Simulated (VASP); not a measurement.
# RbTlI2 (alpha-NaFeO2 type (invented)) (R-3m) in VASP: further runs

RbTlI2 (alpha-NaFeO2 type (invented)) is run at these levels: PBEsol; tasks: single point, relaxation of shape and atoms at fixed volume.

All numbers are computed with VASP 6.6.1; they aren't measurements. Logs are shortened: lines on timing, memory, paths and dates and some standing lists are left out, and cuts for length are marked.

## (1) The cell of the first run

Symmetry: R-3m, No. 166, trigonal system. Conventional cell: a = 4.653 Å, b = 4.653 Å, c = 24.280 Å, α = 90.00°, β = 90.00°, γ = 120.00°. Rb (site symmetry -3m) has 6 I at 3.42 Å and 6 Rb at 4.65 Å and 6 Tl at 4.86 Å within 4.9 Å. Within 4.4 Å of Tl (site symmetry -3m) lie 6 I at 3.31 Å. I (site symmetry 3m) has 3 Tl at 3.31 Å and 3 Rb at 3.42 Å within 4.4 Å.

## (2) Single point, PBEsol (37.93 Å³/atom)

File INCAR:

```
SYSTEM = RbTlI2
  PREC = Accurate
  ENCUT = 520
  EDIFF = 1E-6
  ISMEAR = 0
  SIGMA = 0.02
  LREAL = .False.
  LASPH = .True.
  NELM = 60
  ALGO = Normal
  ISIF = 2
  LWAVE = .False.
  LCHARG = .False.
  GGA = PS
  NBANDS = 26
```

File KPOINTS:

```
regular mesh
0
Gamma
  6 6 6
  0 0 0
```

File POSCAR:

```
RbTlI2
1.0
    2.3263269778      1.3431055069      8.0934803396
   -2.3263269778      1.3431055069      8.0934803396
    0.0000000000     -2.6862110137      8.0934803396
Rb Tl I
1 1 2
Direct
    1.0000000000      0.0000000000      0.0000000000
    0.5000000000      0.5000000000      0.5000000000
    0.2464564136      0.2464564136      0.2464564136
    0.7535435864      0.7535435864      0.7535435864
```

Potentials or basis: VASP PAW PBE potentials, release 64 (Rb_sv, Tl_d, I).

On the command line:

```sh
cat potpaw_PBE.64/Rb_sv/POTCAR potpaw_PBE.64/Tl_d/POTCAR potpaw_PBE.64/I/POTCAR > POTCAR
mpirun -np 1 vasp_std > vasp.out
```

OUTCAR:

```text
SYSTEM = RbTlI2
   PREC = Accurate
   ENCUT = 520
   EDIFF = 1E-6
   ISMEAR = 0
   LREAL = .False.
   LASPH = .True.
   NELM = 60
   ISIF = 2
   GGA = PS

 ion  position               nearest neighbor table
   1  0.000  0.000  0.000-   4 3.42   4 3.42   3 3.42   3 3.42   4 3.42   3 3.42   2 4.86   2 4.86
                             2 4.86   2 4.86   2 4.86   2 4.86
   2  0.500  0.500  0.500-   3 3.31   3 3.31   4 3.31   4 3.31   3 3.31   4 3.31   1 4.86   1 4.86
                             1 4.86   1 4.86   1 4.86   1 4.86
   3  0.246  0.246  0.246-   2 3.31   2 3.31   2 3.31   1 3.42   1 3.42   1 3.42
   4  0.754  0.754  0.754-   2 3.31   2 3.31   2 3.31   1 3.42   1 3.42   1 3.42

  LATTYP: Found a trigonal (rhomboedric) cell.
 ALAT       =     8.5276112492
 COS(alpha) =     0.8511610073

  Lattice vectors:

 A1 = (   2.3263269778,   1.3431055069,   8.0934803396)
 A2 = (  -2.3263269778,   1.3431055069,   8.0934803396)
 A3 = (   0.0000000000,  -2.6862110137,   8.0934803396)

Analysis of symmetry for initial positions (statically):
=====================================================================
 Subroutine PRICEL returns:
 Original cell was already a primitive cell.

 Routine SETGRP: Setting up the symmetry group for a
 trigonal (rhombohedral) supercell.

 Subroutine GETGRP returns: Found 12 space group operations
 (whereof 12 operations were pure point group operations)
 out of a pool of 12 trial point group operations.

The static configuration has the point symmetry D_3d.

Analysis of symmetry for dynamics (positions and initial velocities):
=====================================================================
 Subroutine PRICEL returns:
 Original cell was already a primitive cell.

 Routine SETGRP: Setting up the symmetry group for a
 trigonal (rhombohedral) supercell.

 Subroutine GETGRP returns: Found 12 space group operations
 (whereof 12 operations were pure point group operations)
 out of a pool of 12 trial point group operations.

The dynamic configuration has the point symmetry D_3d.

 Subroutine INISYM returns: Found 12 space group operations
 (whereof 12 operations are pure point group operations),
 and found     1 'primitive' translations

----------------------------------------------------------------------------------------

                                     Primitive cell

  volume of cell :     151.7286

  direct lattice vectors                    reciprocal lattice vectors
     2.326326978  1.343105507  8.093480340     0.214931093  0.124090524  0.041185413
    -2.326326978  1.343105507  8.093480340    -0.214931093  0.124090524  0.041185413
     0.000000000 -2.686211014  8.093480340     0.000000000 -0.248181049  0.041185413

  length of vectors
     8.527611249  8.527611249  8.527611249     0.251575180  0.251575180  0.251575180

  position of ions in fractional coordinates (direct lattice)
     0.000000000  0.000000000  0.000000000
     0.500000000  0.500000000  0.500000000
     0.246456414  0.246456414  0.246456414
     0.753543586  0.753543586  0.753543586

  ion indices of the primitive-cell ions
   primitive index   ion index
                 1           1
                 2           2
                 3           3
                 4           4

----------------------------------------------------------------------------------------

 KPOINTS: regular mesh

Automatic generation of k-mesh.
 Grid dimensions read from file:
 generate k-points for:    6    6    6

 Generating k-lattice:

  Cartesian coordinates                     Fractional coordinates (reciprocal lattice)
     0.035821849  0.020681754  0.006864236     0.166666667  0.000000000  0.000000000
    -0.035821849  0.020681754  0.006864236     0.000000000  0.166666667  0.000000000
     0.000000000 -0.041363508  0.006864236     0.000000000  0.000000000  0.166666667

  Length of vectors
     0.041929197  0.041929197  0.041929197

  Shift w.r.t. Gamma in fractional coordinates (k-lattice)
     0.000000000  0.000000000  0.000000000

 Subroutine IBZKPT returns following result:
 ===========================================

 Found     32 irreducible k-points:

 Following reciprocal coordinates:
            Coordinates               Weight
  0.000000  0.000000  0.000000      1.000000
  0.166667 -0.000000  0.000000      6.000000
  0.333333 -0.000000  0.000000      6.000000
  0.500000  0.000000  0.000000      3.000000
  0.166667  0.166667  0.000000      6.000000
  0.333333  0.166667  0.000000     12.000000
[... 16 lines left out ...]
  0.500000  0.500000  0.166667      6.000000
 -0.333333  0.500000  0.166667     12.000000
 [... further k-points ...]
   k-points           NKPTS =     32   k-points in BZ     NKDIM =     32   number of bands    NBANDS=     26
   number of dos      NEDOS =    301   number of ions     NIONS =      4
   total plane-waves  NPLWV = 262144
   dimension x,y,z NGX =    64 NGY =   64 NGZ =   64
   dimension x,y,z NGXF=   128 NGYF=  128 NGZF=  128
   ions per type =               1   1   2
   NGX,Y,Z   is equivalent  to a cutoff of  12.48, 12.48, 12.48 a.u.
   NGXF,Y,Z  is equivalent  to a cutoff of  24.95, 24.95, 24.95 a.u.
 SYSTEM =  RbTlI2
   PREC   = accura    normal or accurate (medium, high low for compatibility)
   ISTART =      0    job   : 0-new  1-cont  2-samecut
   ICHARG =      2    charge: 1-file 2-atom 10-const
   ISPIN  =      1    spin polarized calculation?
   LNONCOLLINEAR =      F non collinear calculations
   LSORBIT =      F    spin-orbit coupling
   LASPH  =      T    aspherical Exc in radial PAW
   ENCUT  =  520.0 eV  38.22 Ry    6.18 a.u.  15.86 15.86 15.86*2*pi/ulx,y,z
   NELM   =     60;   NELMIN=  2; NELMDL= -5     # of ELM steps
   EDIFF  = 0.1E-05   stopping-criterion for ELM
   LREAL  =      F    real-space projection
   EDIFFG = 0.1E-04   stopping-criterion for IOM
   NSW    =      0    number of steps for IOM
   IBRION =     -1    ionic relax: 0-MD 1-quasi-New 2-CG
   NFREE  =      0    steps in history (QN), initial steepest desc. (CG)
   ISIF   =      2    stress and relaxation
   ISYM   =      2    0-nonsym 1-usesym 2-fastsym
   POTIM  = 0.5000    time-step for ionic-motion
   TEBEG  =    0.0;   TEEND  =   0.0 temperature during run
   PSTRESS=    0.0 pullay stress
   NELECT =      36.0000    total number of electrons
   NUPDOWN=      -1.0000    fix difference up-down
   EMIN   =  10.00;   EMAX   =-10.00  energy-range for DOS
   EFERMI =   0.00;   METHOD = LEGACY
   ISMEAR =     0;   SIGMA  =   0.02  broadening in eV -4-tet -1-fermi 0-gaus
   EFERMI_NEDOS =   21; number of points for ismear=-14 and -15
   IALGO  =     38    algorithm
   IMIX   =      4    mixing-type and parameters
     AMIX     =   0.40;   BMIX     =  1.00
     AMIX_MAG =   1.60;   BMIX_MAG =  1.00
  volume/ion in A,a.u.               =      37.93       255.98
  Fermi-wavevector in a.u.,A,eV,Ry     =   1.013491  1.915220 13.975412  1.027164
  Thomas-Fermi vector in A             =   2.146663
   LORBIT       =      0    0 simple, 1 ext, 2 COOP (PROOUT), +10 PAW based schemes
   GGA     = PS    functional components
   LHFCALC =     F    Hartree Fock is set to
   AEXX    =    0.0000 exact exchange contribution
   IVDW    =     0    specifies the selected vdW correction
   LEPSILON=     F    determine dielectric tensor
   LRPA    =     F    only Hartree local field effects (RPA)
 non-spin polarized calculation
 Gauss-broadening in eV      SIGMA  =   0.02
  energy-cutoff  :      520.00
  volume of cell :      151.73
 maximum number of plane-waves:      4109
   NGX = 31   NGY = 31   NGZ = 31

 number of electron      36.0000001 magnetization

 Free energy of the ion-electron system (eV)
  ---------------------------------------------------
  ext. energy  EPLUGINS =         0.00000000
  ---------------------------------------------------
  free energy    TOTEN  =       -11.00339018 eV

  energy without entropy =      -11.00339018  energy(sigma->0) =      -11.00339018

 E-fermi :   2.5360     XC(G=0):  -8.4916

 val. band max:        2.4544036698   @ k =   0.5000   0.5000   0.5000
 cond. band min:       5.1634740333   @ k =   0.5000   0.5000   0.5000
 fundamental gap:      2.7090703635
 Fermi energy:         2.5360469196

 k-point     1 :       0.0000    0.0000    0.0000
  band No.  band energies     occupation
      1     -23.2976      2.00000
      2      -9.5517      2.00000
      3      -9.5001      2.00000
      4      -7.4555      2.00000
      5      -7.4555      2.00000
      6      -7.4348      2.00000
[... 18 lines left out ...]
     25       8.2629      0.00000
     26       9.3568      0.00000

 k-point     2 :       0.1667   -0.0000    0.0000
  band No.  band energies     occupation
      1     -23.2947      2.00000
      2      -9.5206      2.00000
      3      -9.4566      2.00000
      4      -7.4744      2.00000
      5      -7.4649      2.00000
      6      -7.4500      2.00000
[... 18 lines left out ...]
     25       8.7954      0.00000
     26       9.4416      0.00000

 k-point     3 :       0.3333   -0.0000    0.0000
  band No.  band energies     occupation
      1     -23.2888      2.00000
      2      -9.4865      2.00000
      3      -9.3360      2.00000
      4      -7.5290      2.00000
      5      -7.4960      2.00000
      6      -7.4854      2.00000
[... 18 lines left out ...]
     25       9.5840      0.00000
     26       9.8995      0.00000

 k-point     4 :       0.5000    0.0000    0.0000
  band No.  band energies     occupation
      1     -23.2859      2.00000
      2      -9.5015      2.00000
      3      -9.2274      2.00000
      4      -7.6153      2.00000
      5      -7.5129      2.00000
      6      -7.5117      2.00000
[... 18 lines left out ...]
     25      10.2743      0.00000
     26      10.9683      0.00000
[... 496 lines left out ...]
      1     -23.2859      2.00000
      2      -9.4329      2.00000
      3      -9.3176      2.00000
      4      -7.5437      2.00000
      5      -7.5088      2.00000
      6      -7.4920      2.00000
[... 18 lines left out ...]
     25       9.7680      0.00000
     26      10.2500      0.00000

 k-point    23 :       0.5000    0.5000    0.1667
  band No.  band energies     occupation
      1     -23.2888      2.00000
      2      -9.4570      2.00000
      3      -9.3722      2.00000
      4      -7.5619      2.00000
      5      -7.4804      2.00000
      6      -7.4428      2.00000
[... 18 lines left out ...]
     25       9.7625      0.00000
     26      10.4276      0.00000

 k-point    24 :      -0.3333    0.5000    0.1667
  band No.  band energies     occupation
      1     -23.2859      2.00000
      2      -9.4170      2.00000
      3      -9.3334      2.00000
      4      -7.5669      2.00000
      5      -7.5298      2.00000
      6      -7.4927      2.00000
[... 18 lines left out ...]
     25      10.4210      0.00000
     26      10.7257      0.00000

 [... further k-points ...]

------------------------ aborting loop because EDIFF is reached ----------------------------------------

  FORCE on cell =-STRESS in cart. coord.  units (eV):
  Direction    XX          YY          ZZ          XY          YZ          ZX
  --------------------------------------------------------------------------------------
  -------------------------------------------------------------------------------------
  Total        3.2796363      3.2796363      3.2824374      0.0000000      0.0000000      0.0000000
  in kB       34.6313020     34.6313020     34.6608793      0.0000000      0.0000000      0.0000000
  external PRESSURE =      34.6411611 kB  Pullay stress =       0.0000000 kB

 VOLUME and BASIS-vectors are now :
 -----------------------------------------------------------------------------
  energy-cutoff  :      520.00
  volume of cell :      151.73
      direct lattice vectors                 reciprocal lattice vectors
     2.326326978  1.343105507  8.093480340     0.214931093  0.124090524  0.041185413
    -2.326326978  1.343105507  8.093480340    -0.214931093  0.124090524  0.041185413
     0.000000000 -2.686211014  8.093480340     0.000000000 -0.248181049  0.041185413

 POSITION                                       TOTAL-FORCE (eV/Angst)
 -----------------------------------------------------------------------------------
      0.00000      0.00000      0.00000         0.000000      0.000000     -0.000000
      0.00000      0.00000     12.14022         0.000000      0.000000      0.000000
      0.00000      0.00000      5.98407         0.000000     -0.000000     -0.008259
      0.00000      0.00000     18.29637         0.000000      0.000000      0.008259
 -----------------------------------------------------------------------------------
    total drift:                                0.000000      0.000000     -0.000000

  FREE ENERGIE OF THE ION-ELECTRON SYSTEM (eV)
  ---------------------------------------------------
  free  energy   TOTEN  =       -11.0033901805 eV

  energy  without entropy=      -11.0033901805  energy(sigma->0) =      -11.00339018
```

Wall time 3.7 min (1 thread of Intel Xeon 6975P-C (Granite Rapids), shared host); peak memory 0.6 GiB.

Results:

| Quantity | Value |
| --- | --- |
| Free energy | -11.0034 eV |
| Pressure | 3.5 GPa |
| Largest force | 0.008 eV/Å |
| Band gap on the k mesh | 2.71 eV |

Forces on the atoms (eV/Å):
```
Rb   0.000  0.000  0.000
Tl   0.000  0.000  0.000
I    0.000  0.000 -0.008
I    0.000  0.000  0.008
```

Levels at points of the mesh, in eV from the valence-band top:
| k point | band 16 | band 17 | band 18 | band 19 | band 20 | band 21 |
| --- | --- | --- | --- | --- | --- | --- |
| (0.00, 0.00, 0.00) | -1.13 | -1.13 | -0.88 | 3.02 | 4.48 | 4.48 |
| (0.50, 0.00, 0.00) | -1.42 | -1.14 | -0.33 | 3.37 | 4.42 | 4.54 |
| (0.50, 0.50, 0.00) | -1.49 | -1.33 | -0.90 | 3.24 | 3.76 | 4.71 |
| (0.50, 0.50, 0.50) | -0.98 | -0.98 | 0.00 | 2.71 | 4.21 | 4.21 |

Caveat: the cell stands under pressure; the PAW data sets were made with another functional, which shifts forces and pressure a little; spin-orbit coupling is left out, which moves the levels of the heavy elements.

## (3) Single point, PBEsol

File INCAR:

```
SYSTEM = RbTlI2
PREC = Accurate
ENCUT = 520
EDIFF = 1E-6
ISMEAR = 0
SIGMA = 0.01
LREAL = .False.
LASPH = .True.
NELM = 80
ALGO = Normal
ISIF = 2
LWAVE = .False.
LCHARG = .False.
GGA = PS
NBANDS = 26
```

File KPOINTS:

```
Automatic mesh
0
Gamma
  6 6 6
  0 0 0
```

POSCAR is that of step 2.

Potentials or basis: VASP PAW PBE potentials, release 64 (Rb_sv, Tl_d, I).

On the command line:

```sh
cat potpaw_PBE.64/Rb_sv/POTCAR potpaw_PBE.64/Tl_d/POTCAR potpaw_PBE.64/I/POTCAR > POTCAR
mpirun -np 1 vasp_std > vasp.out
```

It took 3.9 min on 1 thread of Intel Xeon 6975P-C (Granite Rapids), shared host; peak memory 0.59 GiB.

It converged, with:

```
Free energy            : -11.0034 eV
Pressure               : 3.5 GPa
Largest force          : 0.008 eV/Å
Band gap on the k mesh : 2.71 eV
```

Forces in eV/Å, atoms in the order of the input:
```
Rb   0.000  0.000  0.000
Tl   0.000  0.000  0.000
I    0.000  0.000 -0.008
I    0.000  0.000  0.008
```

Levels at points of the mesh, in eV from the valence-band top:
| k point | band 14 | band 15 | band 16 | band 17 | band 18 | band 19 | band 20 | band 21 | band 22 | band 23 |
| --- | --- | --- | --- | --- | --- | --- | --- | --- | --- | --- |
| (0.00, 0.00, 0.00) | -1.23 | -1.23 | -1.13 | -1.13 | -0.88 | 3.02 | 4.48 | 4.48 | 5.04 | 5.44 |
| (0.50, 0.00, 0.00) | -2.30 | -1.90 | -1.42 | -1.14 | -0.33 | 3.37 | 4.42 | 4.54 | 4.69 | 5.33 |
| (0.50, 0.50, 0.00) | -1.90 | -1.75 | -1.49 | -1.33 | -0.90 | 3.24 | 3.76 | 4.71 | 4.73 | 7.08 |
| (0.50, 0.50, 0.50) | -1.36 | -1.36 | -0.98 | -0.98 | 0.00 | 2.71 | 4.21 | 4.21 | 4.98 | 5.82 |

Caveat: the cell stands under pressure; the PAW data sets were made with another functional, which shifts forces and pressure a little; spin-orbit coupling is left out, which moves the levels of the heavy elements. A k mesh can miss the band edges.

## (4) Single point, PBEsol

This run uses another cell than the first one, of 43.29 Å³/atom.

File INCAR:

```
SYSTEM = RbTlI2
  PREC = Accurate
  ENCUT = 520
  EDIFF = 1E-7
  ISMEAR = 0
  SIGMA = 0.01
  LREAL = .False.
  LASPH = .True.
  NELM = 100
  ALGO = Normal
  ISIF = 2
  LWAVE = .False.
  LCHARG = .False.
  GGA = PS
  NBANDS = 26
```

File KPOINTS:

```
regular mesh
0
Gamma
  6 6 6
  0 0 0
```

File POSCAR:

```
RbTlI2
1.0
    2.4802686242      1.4319837580      8.1251652048
   -2.4802686242      1.4319837580      8.1251652048
    0.0000000000     -2.8639675156      8.1251652049
Rb Tl I
1 1 2
Direct
    1.0000000000      0.0000000000      0.0000000000
    0.5000000000      0.5000000000      0.5000000000
    0.2453989274      0.2453989274      0.2453989274
    0.7546010726      0.7546010726      0.7546010726
```

On the command line:

```sh
cat potpaw_PBE.64/Rb_sv/POTCAR potpaw_PBE.64/Tl_d/POTCAR potpaw_PBE.64/I/POTCAR > POTCAR
mpirun -np 1 vasp_std > vasp.out
```

Wall time 4.1 min (1 thread of Intel Xeon 6975P-C (Granite Rapids), shared host); peak memory 0.65 GiB.

Results (log left out):

```
Free energy            : -11.2481 eV
Pressure               : 0.5 GPa
Largest force          : 0.005 eV/Å
Band gap on the k mesh : 2.88 eV
```

Forces on the atoms (eV/Å):
```
Rb   0.000  0.000  0.000
Tl   0.000  0.000  0.000
I    0.000  0.000 -0.005
I    0.000  0.000  0.005
```

Levels at points of the mesh, in eV from the valence-band top:
| k point | band 16 | band 17 | band 18 | band 19 | band 20 | band 21 |
| --- | --- | --- | --- | --- | --- | --- |
| (0.00, 0.00, 0.00) | -0.75 | -0.72 | -0.69 | 3.18 | 4.51 | 4.51 |
| (0.50, 0.00, 0.00) | -0.92 | -0.74 | -0.12 | 3.66 | 4.77 | 4.80 |
| (0.50, 0.50, 0.00) | -0.87 | -0.84 | -0.55 | 3.54 | 4.42 | 4.84 |
| (0.50, 0.50, 0.50) | -0.65 | -0.65 | 0.00 | 2.88 | 4.31 | 4.31 |

Caveat: the PAW data sets were made with another functional, which shifts forces and pressure a little; spin-orbit coupling is left out, which moves the levels of the heavy elements. A k mesh can miss the band edges.

(Part 1 of 2 ends here.)
